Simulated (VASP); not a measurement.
## Mn (relaxed from the hcp structure, space group P6_3/mmc): computed properties

All values below come from PBEsol GGA, VASP's PBE PAW potentials (set 64) (plane waves; VASP).

* **space group**: P6_3/mmc (194)
* **cell**: a = b = 2.4447 Å, c = 3.9658 Å, α = β = 90.00°, γ = 120.00°
* **volume per atom**: 10.26 Å³/atom
* **band gap (over mesh and band path)**: none (metal, semimetal or under 0.01 eV)
* **density**: 8.89 g/cm³

Space group P6₃/mmc (No. 194); a = 2.4447 Å, b = 2.4447 Å, c = 3.9658 Å, α = 90.00°, β = 90.00°, γ = 120.00°

```
atom  site  symmetry       x       y       z
----  ----  --------  ------  ------  ------
Mn      2c      -6m2  0.3333  0.6667  0.2500
```

The structure was generated: Mn was put into the hcp type (P6_3/mmc), which need not be its known phase. It was relaxed first, which changed the volume by -11 %. Symmetry was kept, so distortions that lower it aren't found. No magnetic moments were set, so magnetic order, which can enlarge manganese's cell, wasn't explored.
